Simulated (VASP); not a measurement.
A convergence study with VASP on MoSi₂ (space group P1): a few settings are varied, all else stays as given below, so the limit is that of these other settings. The cell's lengths are 1 % over those of the tabulated start and all three atoms are moved off their ideal sites, so it is off equilibrium.

```xyz
3
Lattice="-1.6211 1.6211 3.9642 1.6211 -1.6211 3.9642 1.6211 1.6211 -3.9642" Properties=species:S:1:pos:R:3 pbc="T T T"
Si     0.0370    -0.0188     5.2389
Si     0.0538     0.0380     2.6312
Mo    -0.0302    -0.0192     0.0585
```

Level of theory: PBE GGA, VASP's PBE PAW potentials (set 64) (plane waves; VASP). The last row used: 700 eV cut-off, 11×11×11 Γ-centred mesh, first-order Methfessel-Paxton smearing of 0.10 eV, potentials Si_sv_GW Mo_sv.

Energies of different potentials or hybrids have different zeros.

```json
[
 {"setting": "ENCUT = 300, POTCAR Si Mo_sv", "E (eV/atom)": "-7.7184", "pressure (GPa)": "-3.39", "largest force (eV/Å)": "1.176", "plane waves": "511"},
 {"setting": "ENCUT = 400, POTCAR Si Mo_sv", "E (eV/atom)": "…", "pressure (GPa)": "…", "largest force (eV/Å)": "1.169", "plane waves": "779"},
 {"setting": "ENCUT = 520, POTCAR Si Mo_sv", "E (eV/atom)": "-7.7238", "pressure (GPa)": "-3.10", "largest force (eV/Å)": "1.168", "plane waves": "1144"},
 {"setting": "ENCUT = 700, POTCAR Si Mo_sv", "E (eV/atom)": "-7.7240", "pressure (GPa)": "-3.08", "largest force (eV/Å)": "1.168", "plane waves": "1763"},
 {"setting": "ENCUT = 900, POTCAR Si Mo_sv", "E (eV/atom)": "-7.7238", "pressure (GPa)": "-3.07", "largest force (eV/Å)": "1.168", "plane waves": "2578"},
 {"setting": "ENCUT = 300, POTCAR Si_GW Mo_sv", "E (eV/atom)": "-7.7197", "pressure (GPa)": "-3.25", "largest force (eV/Å)": "1.174", "plane waves": "511"},
 {"setting": "ENCUT = 400, POTCAR Si_GW Mo_sv", "E (eV/atom)": "…", "pressure (GPa)": "…", "largest force (eV/Å)": "…", "plane waves": "779"},
 {"setting": "ENCUT = 520, POTCAR Si_GW Mo_sv", "E (eV/atom)": "-7.7225", "pressure (GPa)": "-3.00", "largest force (eV/Å)": "1.169", "plane waves": "1144"},
 {"setting": "ENCUT = 700, POTCAR Si_GW Mo_sv", "E (eV/atom)": "-7.7226", "pressure (GPa)": "-2.98", "largest force (eV/Å)": "1.168", "plane waves": "1763"},
 {"setting": "ENCUT = 900, POTCAR Si_GW Mo_sv", "E (eV/atom)": "-7.7225", "pressure (GPa)": "-2.97", "largest force (eV/Å)": "1.168", "plane waves": "2578"},
 {"setting": "ENCUT = 300, POTCAR Si_sv_GW Mo_sv", "E (eV/atom)": "31.6833", "pressure (GPa)": "-3215.23", "largest force (eV/Å)": "2.075", "plane waves": "511"},
 {"setting": "ENCUT = 400, POTCAR Si_sv_GW Mo_sv", "E (eV/atom)": "-5.7037", "pressure (GPa)": "-303.96", "largest force (eV/Å)": "1.169", "plane waves": "779"},
 {"setting": "ENCUT = 520, POTCAR Si_sv_GW Mo_sv", "E (eV/atom)": "-7.6593", "pressure (GPa)": "-30.24", "largest force (eV/Å)": "1.167", "plane waves": "1144"},
 {"setting": "ENCUT = 700, POTCAR Si_sv_GW Mo_sv", "E (eV/atom)": "-7.7206", "pressure (GPa)": "-3.51", "largest force (eV/Å)": "1.167", "plane waves": "1763"}
]
```

Question: What belongs in the gaps?

Answer: 
- ENCUT = 400, POTCAR Si_GW Mo_sv, E (eV/atom): -7.7218
- ENCUT = 400, POTCAR Si_GW Mo_sv, pressure (GPa): -3.35
- ENCUT = 400, POTCAR Si_GW Mo_sv, largest force (eV/Å): 1.170
- ENCUT = 400, POTCAR Si Mo_sv, E (eV/atom): -7.7229
- ENCUT = 400, POTCAR Si Mo_sv, pressure (GPa): -3.48

Left out are rungs that failed or repeat a setting and relaxations that didn't move; long series are thinned to 24 rows.

The structure was generated: MoSi2 was put into the tetragonal C11b structure, its known phase. The cell was not relaxed at this level, it is distorted from the ideal structure.
